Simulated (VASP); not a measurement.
Method: PBEsol GGA, VASP's PBE PAW potentials (set 64) (plane waves; VASP).

VASP input:

KPOINTS:
```
k-points along high-symmetry lines
15
Line-mode
Reciprocal
  0.000000   0.000000   0.000000 ! GAMMA
  0.000000   0.500000   0.000000 ! X

  0.000000   0.500000   0.000000 ! X
  0.500000   0.500000   0.000000 ! M

  0.500000   0.500000   0.000000 ! M
  0.000000   0.000000   0.000000 ! GAMMA

  0.000000   0.000000   0.000000 ! GAMMA
  0.500000   0.500000   0.500000 ! R

  0.500000   0.500000   0.500000 ! R
  0.000000   0.500000   0.000000 ! X

  0.500000   0.500000   0.500000 ! R
  0.500000   0.500000   0.000000 ! M
```

**POSCAR**
```
Ir
1
    2.5430413052     0.0000000000     0.0000000000
    0.0000000000     2.5430413052     0.0000000000
    0.0000000000     0.0000000000     2.5430413052
Ir
1
Direct
  0.0000000000   0.0000000000   0.0000000000
```

**INCAR**
```
SIGMA = 0.05   # width (eV)
LMAXMIX = 6   # l cut-off of mixed one-centre charges
SYSTEM = Ir
LORBIT = 11   # lm-projected
EDIFF = 1E-7
GGA = PS   # PBEsol
LREAL = .False.
PREC = Accurate
ISMEAR = 0   # Gaussian
NELM = 100
LWAVE = .False.
ALGO = Normal
ICHARG = 11   # fixed density
ENCUT = 400
LCHARG = .False.
LASPH = .True.   # aspherical one-centre terms
```

POTCAR, in this order: Ir (PBE.64 set). Program: vasp_std. Read from the step before: CHGCAR.

The run wrote:

File OSZICAR:
```
       N       E                     dE             d eps       ncg     rms          rms(c)
DAV:   1     0.378663651217E+02    0.37866E+02   -0.37853E+03  1528   0.799E+02
DAV:   2    -0.919942729280E+01   -0.47066E+02   -0.44458E+02  1480   0.194E+02
DAV:   3    -0.979516710940E+01   -0.59574E+00   -0.59547E+00  2072   0.290E+01
DAV:   4    -0.979903829096E+01   -0.38712E-02   -0.38706E-02  1952   0.172E+00
DAV:   5    -0.979906167850E+01   -0.23388E-04   -0.23388E-04  2032   0.813E-02
DAV:   6    -0.979906233884E+01   -0.66033E-06   -0.66044E-06  2144   0.738E-03
DAV:   7    -0.979906235272E+01   -0.13881E-07   -0.14201E-07  2008   0.861E-04
   1 F= -.97990624E+01 E0= -.97984231E+01  d E =-.127857E-02
```

### OUTCAR
```
 val. band max:        8.7806390176   @ k =   0.0714   0.0714   0.0714

 cond. band min:       8.8117455162   @ k =   0.1429   0.5000   0.0000



 k-point     1 :       0.0000    0.0000    0.0000
  band No.  band energies     occupation
      1      -1.7177      2.00000
      2       1.5070      2.00000
      3       1.5070      2.00000
      4       9.1080      0.00000
      5       9.1080      0.00000
      6       9.1080      0.00000
      7      23.4822      0.00000
      8      23.4822      0.00000

 k-point     2 :       0.0000    0.0357    0.0000
  band No.  band energies     occupation
      1      -1.6764      2.00000
      2       1.5157      2.00000
      3       1.5468      2.00000
      4       9.0605      0.00000
      5       9.0605      0.00000
      6       9.1115      0.00000
      7      23.1880      0.00000
      8      23.5608      0.00000

 k-point     3 :       0.0000    0.0714    0.0000
  band No.  band energies     occupation
      1      -1.5552      2.00000
      2       1.5415      2.00000
      3       1.6671      2.00000
      4       8.9231      0.00043
      5       8.9231      0.00043
      6       9.1221      0.00000
      7      22.4442      0.00000
      8      23.7910      0.00000

 k-point     4 :       0.0000    0.1071    0.0000
  band No.  band energies     occupation
      1      -1.3624      2.00000
      2       1.5834      2.00000
      3       1.8699      2.00000
      4       8.7092      1.98860
      5       8.7092      1.98860
      6       9.1390      0.00000
      7      21.4767      0.00000
      8      24.1570      0.00000

 k-point     5 :       0.0000    0.1429    0.0000
  band No.  band energies     occupation
      1      -1.1105      2.00000
      2       1.6396      2.00000
      3       2.1579      2.00000
      4       8.4379      2.00000
      5       8.4379      2.00000
      6       9.1617      0.00000
      7      20.4291      0.00000
      8      24.6364      0.00000
...
```

This is a metal: bands 4 and 5 cross the Fermi level between Γ and X. The "val. band max" and "cond. band min" lines only give the sampled levels next to the Fermi level, not the edges of a gap. The run is not spin-polarised.

The density is held fixed in this step, so its total energy and stress have no physical meaning. Unless said otherwise, spin-orbit coupling is left out, though it shifts the bands of the heavy elements here.

The structure was generated: Ir was put into the simple-cubic type (Pm-3m), which need not be its known phase. It was relaxed first.
